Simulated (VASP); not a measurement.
# LaHg (Pm-3m) in VASP: a series of runs, part 4 of 4

VASP 6.6.1. The steps go on from the part before.

**5. Electric field gradients, PBEsol (25.17 Å³/atom)**

This run uses another cell than the first one, of 25.17 Å³/atom.

INCAR reads:

```
SYSTEM = LaHg
ALGO = Normal
EDIFF = 1E-8
ENCUT = 520
GGA = PS
ISIF = 2
ISMEAR = -1
LASPH = .True.
LCHARG = .False.
LEFG = .True.
LREAL = .False.
LWAVE = .False.
NBANDS = 18
NELM = 60
PREC = Accurate
SIGMA = 0.05
```

KPOINTS reads:

```
k-points
0
Gamma
  9 9 9
  0 0 0
```

POSCAR reads:

```
LaHg
1.0
    3.6923908876      0.0000000000      0.0000000000
    0.0000000000      3.6923908876      0.0000000000
    0.0000000000      0.0000000000      3.6923908876
La Hg
1 1
Direct
    0.5000000000      0.5000000000      0.5000000000
    0.0000000000      0.0000000000      0.0000000000
```

Potentials or basis: VASP PAW PBE potentials, release 64 (La, Hg).

Run with:

```sh
$ cat potpaw_PBE.64/La/POTCAR potpaw_PBE.64/Hg/POTCAR > POTCAR
$ mpirun -np 1 vasp_std > vasp.out
```

OUTCAR:

```text
SYSTEM = LaHg
   EDIFF = 1E-8
   ENCUT = 520
   GGA = PS
   ISIF = 2
   ISMEAR = -1
   LASPH = .True.
   LREAL = .False.
   NELM = 60
   PREC = Accurate

 ion  position               nearest neighbor table
   1  0.500  0.500  0.500-   2 3.20   2 3.20   2 3.20   2 3.20   2 3.20   2 3.20   2 3.20   2 3.20

   2  0.000  0.000  0.000-   1 3.20   1 3.20   1 3.20   1 3.20   1 3.20   1 3.20   1 3.20   1 3.20

  LATTYP: Found a simple cubic cell.
 ALAT       =     3.6923908876

  Lattice vectors:

 A1 = (   3.6923908876,   0.0000000000,   0.0000000000)
[... 718 lines left out ...]
  free  energy   TOTEN  =        -6.8512982512 eV

  energy  without entropy=       -6.8253976932  energy(sigma->0) =       -6.83834797

 Electric field gradients (V/A^2)
---------------------------------------------------------------------
 ion       V_xx      V_yy      V_zz      V_xy      V_xz      V_yz
---------------------------------------------------------------------
   1      -0.000    -0.000     0.000     0.000    -0.000     0.000
   2      -0.000    -0.000     0.000    -0.000    -0.000    -0.000
---------------------------------------------------------------------

 Electric field gradients after diagonalization (V/A^2)
 (convention: |V_zz| > |V_xx| > |V_yy|)
----------------------------------------------------------------------
 ion       V_xx      V_yy      V_zz     asymmetry (V_yy - V_xx)/ V_zz
----------------------------------------------------------------------
   1      -0.000    -0.000     0.000       0.101
   2      -0.000     0.000    -0.000      -1.148
----------------------------------------------------------------------

           NMR quadrupolar parameters

 Cq : quadrupolar parameter    Cq=e*Q*V_zz/h
 eta: asymmetry parameters     (V_yy - V_xx)/ V_zz
 Q  : nuclear electric quadrupole moment in mb (millibarn)
----------------------------------------------------------------------
 ion       Cq(MHz)       eta       Q (mb)
----------------------------------------------------------------------
   1       0.000       0.101       1.000
   2      -0.000      -1.148       1.000
----------------------------------------------------------------------
```

stdout:

```text
POSCAR found type information on POSCAR LaHg
 POSCAR found :  2 types and       2 ions
 scaLAPACK will be used
 -----------------------------------------------------------------------------
|                                                                             |
|                                                                             |
|     You enforced a specific xc type in the INCAR file but a different       |
|     I HOPE YOU KNOW WHAT YOU ARE DOING!                                     |
|                                                                             |
 -----------------------------------------------------------------------------

 LDA part: xc-table for (Slater+PW92), standard interpolation
 POSCAR, INCAR and KPOINTS ok, starting setup
 FFT: planning ... GRIDC
 FFT: planning ... GRID_SOFT
 FFT: planning ... GRID
 WAVECAR not read
 entering main loop
ion   1

ion   2
```

Wall time 74 s (1 thread of Intel Xeon 8259CL, shared host); peak memory 0.19 GiB.

What came out:

| Item | Value |
| --- | --- |
| Free energy | -6.8513 eV |
| Pressure | 9.0 GPa |
| Band gap on the k mesh | zero (an odd number of electrons rules out a gap without spin polarisation) |
| Largest electric field gradient by atom | zero within the noise of the run |

Caveat: the cell stands under pressure; the PAW data sets were made with another functional, which shifts forces and pressure a little; spin-orbit coupling is left out, which moves the levels of the heavy elements.

**6. Electric field gradients, PBEsol (29.61 Å³/atom)**

This run uses another cell than the first one, of 29.61 Å³/atom.

INCAR reads:

```
SYSTEM = LaHg
PREC = Accurate
ENCUT = 520
EDIFF = 1E-8
ISMEAR = -1
SIGMA = 0.05
LREAL = .FALSE.
LASPH = .TRUE.
NELM = 60
ALGO = Normal
ISIF = 2
LWAVE = .FALSE.
LCHARG = .FALSE.
GGA = PS
LEFG = .TRUE.
NBANDS = 18
```

KPOINTS reads:

```
Automatic mesh
0
G
  9 9 9
  0 0 0
```

POSCAR reads:

```
LaHg
1.0
    3.8979359200      0.0000000000      0.0000000000
    0.0000000000      3.8979359200      0.0000000000
    0.0000000000      0.0000000000      3.8979359200
La Hg
1 1
Direct
    0.5000000000      0.5000000000      0.5000000000
    0.0000000000      0.0000000000      0.0000000000
```

Potentials or basis: VASP PAW PBE potentials, release 64 (La, Hg).

Run with:

```sh
$ cat potpaw_PBE.64/La/POTCAR potpaw_PBE.64/Hg/POTCAR > POTCAR
$ mpirun -np 1 vasp_std > vasp.out
```

OUTCAR:

```text
SYSTEM = LaHg
   PREC = Accurate
   ENCUT = 520
   EDIFF = 1E-8
   ISMEAR = -1
   LREAL = .FALSE.
   LASPH = .TRUE.
   NELM = 60
   ISIF = 2
   GGA = PS

 ion  position               nearest neighbor table
   1  0.500  0.500  0.500-   2 3.38   2 3.38   2 3.38   2 3.38   2 3.38   2 3.38   2 3.38   2 3.38

   2  0.000  0.000  0.000-   1 3.38   1 3.38   1 3.38   1 3.38   1 3.38   1 3.38   1 3.38   1 3.38

  LATTYP: Found a simple cubic cell.
 ALAT       =     3.8979359200

  Lattice vectors:

 A1 = (   3.8979359200,   0.0000000000,   0.0000000000)
 A2 = (   0.0000000000,   3.8979359200,   0.0000000000)
 A3 = (   0.0000000000,   0.0000000000,   3.8979359200)

Analysis of symmetry for initial positions (statically):
=====================================================================
 Subroutine PRICEL returns:
 Original cell was already a primitive cell.

 Routine SETGRP: Setting up the symmetry group for a
 simple cubic supercell.

 Subroutine GETGRP returns: Found 48 space group operations
[... 693 lines left out ...]
     3.897935920  0.000000000  0.000000000     0.256546034  0.000000000  0.000000000
     0.000000000  3.897935920  0.000000000     0.000000000  0.256546034  0.000000000
     0.000000000  0.000000000  3.897935920     0.000000000  0.000000000  0.256546034

 POSITION                                       TOTAL-FORCE (eV/Angst)
 -----------------------------------------------------------------------------------
      1.94897      1.94897      1.94897         0.000000      0.000000      0.000000
      0.00000      0.00000      0.00000         0.000000      0.000000      0.000000
 -----------------------------------------------------------------------------------
    total drift:                                0.000000     -0.000000     -0.000000

  FREE ENERGIE OF THE ION-ELECTRON SYSTEM (eV)
  ---------------------------------------------------
  free  energy   TOTEN  =        -6.9947957463 eV

  energy  without entropy=       -6.9682682636  energy(sigma->0) =       -6.98153200

 Electric field gradients (V/A^2)
---------------------------------------------------------------------
 ion       V_xx      V_yy      V_zz      V_xy      V_xz      V_yz
---------------------------------------------------------------------
   1       0.000     0.000    -0.000     0.000    -0.000    -0.000
   2       0.000    -0.000     0.000    -0.000    -0.000    -0.000
---------------------------------------------------------------------

 Electric field gradients after diagonalization (V/A^2)
 (convention: |V_zz| > |V_xx| > |V_yy|)
----------------------------------------------------------------------
 ion       V_xx      V_yy      V_zz     asymmetry (V_yy - V_xx)/ V_zz
----------------------------------------------------------------------
   1      -0.000     0.000     0.000       0.497
   2       0.000     0.000    -0.000       0.534
----------------------------------------------------------------------

           NMR quadrupolar parameters

 Cq : quadrupolar parameter    Cq=e*Q*V_zz/h
 eta: asymmetry parameters     (V_yy - V_xx)/ V_zz
 Q  : nuclear electric quadrupole moment in mb (millibarn)
----------------------------------------------------------------------
 ion       Cq(MHz)       eta       Q (mb)
----------------------------------------------------------------------
   1       0.000       0.497       1.000
   2      -0.000       0.534       1.000
----------------------------------------------------------------------
```

stdout:

```text
POSCAR found type information on POSCAR LaHg
 POSCAR found :  2 types and       2 ions
 scaLAPACK will be used
 -----------------------------------------------------------------------------
|                                                                             |
|                                                                             |
|     You enforced a specific xc type in the INCAR file but a different       |
|     I HOPE YOU KNOW WHAT YOU ARE DOING!                                     |
|                                                                             |
 -----------------------------------------------------------------------------

 LDA part: xc-table for (Slater+PW92), standard interpolation
 POSCAR, INCAR and KPOINTS ok, starting setup
 FFT: planning ... GRIDC
 FFT: planning ... GRID_SOFT
 FFT: planning ... GRID
 WAVECAR not read
 entering main loop
ion   1

ion   2
```

Wall time 96 s (1 thread of Intel Xeon 8259CL, shared host); peak memory 0.21 GiB.

Results:

| Quantity | Value |
| --- | --- |
| Free energy | -6.9948 eV |
| Pressure | -2.3 GPa |
| Band gap on the k mesh | zero (an odd number of electrons rules out a gap without spin polarisation) |
| Largest electric field gradient by atom | zero within the noise of the run |

Caveat: the PAW data sets were made with another functional, which shifts forces and pressure a little; spin-orbit coupling is left out, which moves the levels of the heavy elements.

**7. Overview**

```csv
cell,gap on the mesh (eV),pressure (GPa)
"a = 3.377 Å, 2 atoms",none,52.6
"a = 3.619 Å, 2 atoms",none,15.5
"a = 3.692 Å, 2 atoms",none,9.0
"a = 3.898 Å, 2 atoms",none,-2.3
```

Alike in all rows: task electric field gradients; level PBEsol; potentials or basis VASP PAW PBE potentials, release 64 (La, Hg); no spin polarisation; k mesh 9 × 9 × 9; cutoff (eV) 520; smearing fermi-dirac 0.05 eV.

Caveats: the PAW data sets were made with another functional, which shifts forces and pressure a little; spin-orbit coupling is left out, which moves the levels of the heavy elements; the cell stands under pressure (at least some runs).

Total energies depend on the potentials used, so only differences within one code and one set of settings carry meaning.
